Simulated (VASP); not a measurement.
Method: PBE GGA, VASP's PBE PAW potentials (set 64) (plane waves; VASP).

VASP input:

### POSCAR
```
TiO2(110) slab
1
    2.9697535030     0.0000000000     0.0000000000
    0.0000000000     6.5700412233     0.0000000000
    0.0000000000     0.0000000000    25.0371562190
O Ti
12 6
Direct
  0.0000000000   0.5000000000   0.3203046353
  0.0000000000   0.0000000000   0.4482133160
  0.5000000000   0.8147304781   0.3620582621
  0.5000000000   0.1852695219   0.3620582621
  0.0000000000   0.5000000000   0.4222999492
  0.0000000000   0.5000000000   0.5777000508
  0.5000000000   0.2951649986   0.5000000000
  0.5000000000   0.7048350014   0.5000000000
  0.0000000000   0.0000000000   0.5517866840
  0.5000000000   0.8147304781   0.6379417379
  0.5000000000   0.1852695219   0.6379417379
  1.0000000000   0.5000000000   0.6796953647
  1.0000000000   0.0000000000   0.3741502385
  0.5000000000   0.5000000000   0.3636852068
  0.0000000000   0.5000000000   0.5000000000
  0.5000000000   0.0000000000   0.5000000000
  0.0000000000   0.0000000000   0.6258497615
  0.5000000000   0.5000000000   0.6363147932
```

File KPOINTS:
```
Regular mesh
0
G
7 3 1
0 0 0
```

**INCAR**
```
! general
SYSTEM  = TiO2(110) slab
PREC    = Normal
ENCUT   = 450
LREAL   = Auto   ! projection in real space or not
LASPH   = .TRUE.

! electronic loop
EDIFF   = 1E-6   ! SCF stop (eV)
NELM    = 100   ! most electronic steps
NELMIN  = 4
ALGO    = Normal   ! blocked Davidson
LMAXMIX = 4   ! l cut-off of mixed one-centre charges

! smearing
ISMEAR  = 0
SIGMA   = 0.05   ! width (eV)

! functional
GGA     = PE   ! PBE

! output
LWAVE   = .FALSE.
LCHARG  = .FALSE.
LORBIT  = 11   ! lm-projected
LVHAR   = .TRUE.

! other
LDIPOL  = .TRUE.
IDIPOL  = 3
DIPOL   = 0.5 0.5 0.5
```

POTCAR, in this order: O Ti_sv (PBE.64 set). Program: vasp_std. Read from the step before: WAVECAR.

The run wrote:

OUTCAR:
```
 ion  position               nearest neighbor table
   1  0.000  0.500  0.320-  14 1.84  14 1.84
   2  0.000  0.000  0.448-  13 1.85  16 1.97  16 1.97
   3  0.500  0.815  0.362-  13 1.94  13 1.94  14 2.07
   4  0.500  0.185  0.362-  13 1.94  13 1.94  14 2.07
   5  0.000  0.500  0.422-  15 1.95  14 2.09  14 2.09
   6  0.000  0.500  0.578-  15 1.95  18 2.09  18 2.09
   7  0.500  0.295  0.500-  16 1.94  15 2.00  15 2.00
   8  0.500  0.705  0.500-  16 1.94  15 2.00  15 2.00
   9  0.000  0.000  0.552-  17 1.85  16 1.97  16 1.97
  10  0.500  0.815  0.638-  17 1.94  17 1.94  18 2.07
  11  0.500  0.185  0.638-  17 1.94  17 1.94  18 2.07
  12  0.000  0.500  0.680-  18 1.84  18 1.84
  13  0.000  0.000  0.374-   2 1.85   3 1.94   4 1.94   3 1.94   4 1.94
  14  0.500  0.500  0.364-   1 1.84   1 1.84   4 2.07   3 2.07   5 2.09   5 2.09
  15  0.000  0.500  0.500-   5 1.95   6 1.95   7 2.00   8 2.00   7 2.00   8 2.00
  16  0.500  0.000  0.500-   7 1.94   8 1.94   2 1.97   9 1.97   2 1.97   9 1.97
  17  0.000  0.000  0.626-   9 1.85  10 1.94  11 1.94  10 1.94  11 1.94
  18  0.500  0.500  0.636-  12 1.84  12 1.84  10 2.07  11 2.07   6 2.09   6 2.09
  LATTYP: Found a simple orthorhombic cell.
 ALAT       =     2.9697535030
 B/A-ratio  =     2.2123187048
 C/A-ratio  =     8.4307186417
 Subroutine PRICEL returns:
 Original cell was already a primitive cell.
...
```

**OSZICAR**
```
       N       E                     dE             d eps       ncg     rms          rms(c)
DAV:   1    -0.159404290130E+03   -0.15940E+03   -0.10783E-04  1994   0.527E-02    0.248E-02
DAV:   2    -0.159404284630E+03    0.55008E-05   -0.20419E-04  2016   0.695E-02    0.199E-02
DAV:   3    -0.159404277536E+03    0.70940E-05   -0.37713E-05  1838   0.290E-02    0.319E-03
DAV:   4    -0.159404277609E+03   -0.73382E-07   -0.20147E-06  1096   0.557E-03
   1 F= -.15940428E+03 E0= -.15940428E+03  d E =-.478739E-25
```

OUTCAR:
```
------------------------ aborting loop because EDIFF is reached ----------------------------------------
  FORCE on cell =-STRESS in cart. coord.  units (eV):
  Direction    XX          YY          ZZ          XY          YZ          ZX
  --------------------------------------------------------------------------------------
  Total       -4.6605708     -1.7780732     -1.9686568     -0.0000000      0.0000000      0.0000000
  in kB      -15.2853784     -5.8315867     -6.4566477     -0.0000000      0.0000000      0.0000000
  external PRESSURE =      -9.1912043 kB  Pullay stress =       0.0000000 kB
  volume of cell :      488.51
      direct lattice vectors                 reciprocal lattice vectors
     2.969753503  0.000000000  0.000000000     0.336728284  0.000000000  0.000000000
     0.000000000  6.570041223  0.000000000     0.000000000  0.152206047  0.000000000
     0.000000000  0.000000000 25.037156219     0.000000000  0.000000000  0.039940638
 POSITION                                       TOTAL-FORCE (eV/Angst)
 -----------------------------------------------------------------------------------
      0.00000      3.28502      8.01952         0.000000     -0.000000     -0.015384
      0.00000      0.00000     11.22199        -0.000000     -0.000000     -0.001545
      1.48488      5.35281      9.06491         0.000000     -0.003522     -0.005515
      1.48488      1.21723      9.06491         0.000000      0.003522     -0.005515
      0.00000      3.28502     10.57319         0.000000     -0.000000     -0.013941
      0.00000      3.28502     14.46397         0.000000     -0.000000      0.013941
      1.48488      1.93925     12.51858        -0.000000      0.019953     -0.000000
      1.48488      4.63080     12.51858         0.000000     -0.019953     -0.000000
      0.00000      0.00000     13.81517         0.000000     -0.000000      0.001545
      1.48488      5.35281     15.97225        -0.000000     -0.003522      0.005515
      1.48488      1.21723     15.97225         0.000000      0.003522      0.005515
      0.00000      3.28502     17.01764         0.000000     -0.000000      0.015384
      0.00000      0.00000      9.36766         0.000000     -0.000000      0.016703
      1.48488      3.28502      9.10564         0.000000     -0.000000     -0.008815
      0.00000      3.28502     12.51858         0.000000     -0.000000     -0.000000
      1.48488      0.00000     12.51858         0.000000     -0.000000     -0.000000
      0.00000      0.00000     15.66950         0.000000     -0.000000     -0.016703
      1.48488      3.28502     15.93151         0.000000     -0.000000      0.008815
 -----------------------------------------------------------------------------------
    total drift:                                0.000000      0.000000      0.000000
  FREE ENERGIE OF THE ION-ELECTRON SYSTEM (eV)
  ---------------------------------------------------
  free  energy   TOTEN  =      -159.4042776089 eV

  energy  without entropy=     -159.4042776089  energy(sigma->0) =     -159.40427761

 total charge

# of ion       s       p       d       tot
------------------------------------------
    1        1.599   3.437   0.000   5.036
    2        1.583   3.522   0.000   5.104
    3        1.581   3.483   0.000   5.064
    4        1.581   3.483   0.000   5.064
    5        1.577   3.460   0.000   5.037
    6        1.577   3.460   0.000   5.037
    7        1.581   3.486   0.000   5.066
    8        1.581   3.486   0.000   5.066
    9        1.583   3.522   0.000   5.104
   10        1.581   3.483   0.000   5.064
   11        1.581   3.483   0.000   5.064
   12        1.599   3.437   0.000   5.036
   13        2.222   6.272   1.780  10.274
   14        2.212   6.274   1.761  10.247
   15        2.212   6.281   1.683  10.176
   16        2.219   6.295   1.714  10.228
   17        2.222   6.272   1.780  10.274
   18        2.212   6.274   1.761  10.247
--------------------------------------------------
tot         32.301  79.406  10.480 122.187
```
(Selected blocks of OUTCAR.)

OUTCAR:
```
 val. band max:       -2.6651588700   @ k =   0.0000   0.0000   0.0000

 cond. band min:      -1.3061031938   @ k =   0.0000   0.0000   0.0000


 Fermi energy:        -2.3056849230

 k-point     1 :       0.0000    0.0000    0.0000
  band No.  band energies     occupation
      1     -60.1369      2.00000
      2     -59.7976      2.00000
      3     -59.7975      2.00000
      4     -59.3023      2.00000
      5     -58.7408      2.00000
      6     -58.7408      2.00000
      7     -36.4508      2.00000
      8     -36.3241      2.00000
      9     -36.2454      2.00000
     10     -36.1626      2.00000
     11     -36.1378      2.00000
     12     -36.0214      2.00000
     13     -36.0213      2.00000
     14     -35.8359      2.00000
     15     -35.8357      2.00000
     16     -35.5742      2.00000
     17     -35.4525      2.00000
     18     -35.4036      2.00000
     19     -35.0376      2.00000
     20     -35.0376      2.00000
     21     -34.9952      2.00000
     22     -34.9913      2.00000
     23     -34.7682      2.00000
     24     -34.7682      2.00000
     25     -21.0456      2.00000
     26     -20.3828      2.00000
     27     -20.2456      2.00000
     28     -19.9907      2.00000
     29     -19.9881      2.00000
     30     -19.0229      2.00000
     31     -18.9987      2.00000
     32     -18.9958      2.00000
     33     -18.9675      2.00000
     34     -18.8864      2.00000
     35     -18.1340      2.00000
     36     -17.9822      2.00000
     37      -8.6194      2.00000
     38      -8.0134      2.00000
     39      -8.0079      2.00000
     40      -7.9827      2.00000
     41      -7.3028      2.00000
     42      -7.1979      2.00000
     43      -6.5769      2.00000
     44      -6.5696      2.00000
     45      -6.4971      2.00000
     46      -6.4961      2.00000
     47      -6.1635      2.00000
     48      -6.0954      2.00000
     49      -6.0588      2.00000
     50      -5.5344      2.00000
     51      -5.5134      2.00000
...
```

At this cut-off the stress carries a Pulay error, which pulls relaxed volumes low.

The cell is a thin slab with vacuum, built from TiO2 (rutile): (110) face.
